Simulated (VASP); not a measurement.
Computed with PBE GGA, VASP's PBE PAW potentials (set 64) (plane waves; VASP).

VASP ran on this input.

### POSCAR
```
Al(110) slab
1
    2.8537174425     0.0000000000     0.0000000000
    0.0000000000     4.0357665639     0.0000000000
    0.0000000000     0.0000000000    29.2158727754
Al
10
Direct
  0.0000000000   0.0000000000   0.2815591833
  0.5000000000   0.5000000000   0.3273824197
  0.0000000000   0.0000000000   0.3776142406
  0.5000000000   0.5000000000   0.4253822690
  0.0000000000   0.0000000000   0.4764614483
  0.5000000000   0.5000000000   0.5235385517
  0.0000000000   0.0000000000   0.5746177310
  0.5000000000   0.5000000000   0.6223857594
  0.0000000000   0.0000000000   0.6726175803
  0.5000000000   0.5000000000   0.7184408167
```

**INCAR**
```
! general
SYSTEM = Al(110) slab
PREC   = Normal
ENCUT  = 400
LREAL  = .False.
LASPH  = .True.

! electronic loop
EDIFF  = 1E-6
NELM   = 100
NELMIN = 4
ALGO   = Normal

! smearing
ISMEAR = 1
SIGMA  = 0.1

! functional
GGA    = PE

! output
LWAVE  = .False.
LCHARG = .False.
LORBIT = 11
LVHAR  = .True.

! other
LDIPOL = .True.
IDIPOL = 3
DIPOL  = 0.5 0.5 0.5
```

KPOINTS:
```
Automatic mesh
0
Gamma
10 7 1
0 0 0
```

POTCAR, in this order: Al (PBE.64 set). Program: vasp_std. Read from the step before: WAVECAR.

What VASP printed:

OSZICAR:
```
       N       E                     dE             d eps       ncg     rms          rms(c)
DAV:   1    -0.360485941241E+02   -0.36049E+02   -0.18314E-04  1148   0.601E-02    0.134E-02
DAV:   2    -0.360486348281E+02   -0.40704E-04   -0.10096E-03  1087   0.138E-01    0.192E-02
DAV:   3    -0.360485569448E+02    0.77883E-04   -0.35896E-04  1264   0.865E-02    0.165E-03
DAV:   4    -0.360485578306E+02   -0.88578E-06   -0.92413E-06  1268   0.141E-02
   1 F= -.36048558E+02 E0= -.36048270E+02  d E =-.863546E-03
```

OUTCAR:
```
------------------------ aborting loop because EDIFF is reached ----------------------------------------
  FORCE on cell =-STRESS in cart. coord.  units (eV):
  Direction    XX          YY          ZZ          XY          YZ          ZX
  --------------------------------------------------------------------------------------
  Total       -3.6040824     -0.0920578      0.5737286      0.0000000      0.0000000      0.0000000
  in kB      -17.1612700     -0.4383443      2.7318772      0.0000000      0.0000000      0.0000000
  external PRESSURE =      -4.9559123 kB  Pullay stress =       0.0000000 kB
  volume of cell :      336.48
      direct lattice vectors                 reciprocal lattice vectors
     2.853717442  0.000000000  0.000000000     0.350420117  0.000000000  0.000000000
     0.000000000  4.035766564  0.000000000     0.000000000  0.247784401  0.000000000
     0.000000000  0.000000000 29.215872775     0.000000000  0.000000000  0.034227969
 POSITION                                       TOTAL-FORCE (eV/Angst)
 -----------------------------------------------------------------------------------
      0.00000      0.00000      8.22600         0.000000      0.000000     -0.024684
      1.42686      2.01788      9.56476         0.000000      0.000000     -0.024282
      0.00000      0.00000     11.03233         0.000000      0.000000      0.006601
      1.42686      2.01788     12.42791         0.000000      0.000000     -0.014057
      0.00000      0.00000     13.92024         0.000000      0.000000     -0.013342
      1.42686      2.01788     15.29564         0.000000      0.000000      0.013342
      0.00000      0.00000     16.78796         0.000000      0.000000      0.014057
      1.42686      2.01788     18.18354         0.000000      0.000000     -0.006601
      0.00000      0.00000     19.65111         0.000000      0.000000      0.024282
      1.42686      2.01788     20.98988         0.000000      0.000000      0.024684
 -----------------------------------------------------------------------------------
    total drift:                               -0.000000     -0.000000      0.000000
  FREE ENERGIE OF THE ION-ELECTRON SYSTEM (eV)
  ---------------------------------------------------
  free  energy   TOTEN  =       -36.0485578306 eV

  energy  without entropy=      -36.0476942848  energy(sigma->0) =      -36.04826998

 total charge

# of ion       s       p       d       tot
------------------------------------------
    1        0.472   0.295   0.000   0.767
    2        0.432   0.333   0.000   0.765
    3        0.429   0.345   0.000   0.774
    4        0.429   0.338   0.000   0.767
    5        0.432   0.336   0.000   0.768
    6        0.432   0.336   0.000   0.768
    7        0.429   0.338   0.000   0.767
    8        0.429   0.345   0.000   0.774
    9        0.432   0.333   0.000   0.765
   10        0.472   0.295   0.000   0.767
--------------------------------------------------
tot          4.386   3.295   0.000   7.681
```
(Selected blocks of OUTCAR.)

The cell is a thin slab with vacuum, built from Al (fcc): (110) face.
